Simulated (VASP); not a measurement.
All values below come from revPBE GGA, VASP's PBE PAW potentials (set 64) (plane waves; VASP 6.6.1).

Input for VASP

POSCAR:
```
HgS
1
    0.0000000000     2.9250000000     2.9250000000
    2.9250000000     0.0000000000     2.9250000000
    2.9250000000     2.9250000000     0.0000000000
Hg S
1 1
Direct
  0.0000000000   0.0000000000   0.0000000000
  0.2500000000   0.2500000000   0.2500000000
```

INCAR:
```
SYSTEM = HgS
PREC = Accurate
ENCUT = 520
EDIFF = 1E-6
NELM = 100
ALGO = Normal
LREAL = .FALSE.
LASPH = .TRUE.
ISMEAR = 0
SIGMA = 0.05
GGA = RE
LMAXMIX = 6
LWAVE = .FALSE.
LCHARG = .FALSE.
IBRION = 2
ISIF = 3
NSW = 60
EDIFFG = -0.01
```

KPOINTS:
```
Regular mesh
0
gamma
7 7 7
0 0 0
```

POTCAR, in this order: Hg S (PBE.64 set). Program: vasp_std.

Q: What will the output report for the number of irreducible k-points (NKPTS), largest plane-wave count, number of space-group operations, FFT grid (NGX, NGY, NGZ)?

A: 
The number of irreducible k-points (NKPTS) is 20, the largest plane-wave count is 1363 and the number of space-group operations is 24. The FFT grid (NGX, NGY, NGZ) comes out as 32 × 32 × 32.

The compound is HgS in the zinc blende structure, metacinnabar; cinnabar is the stable form. This run relaxes it. Symmetry was kept, so distortions that lower it aren't found.
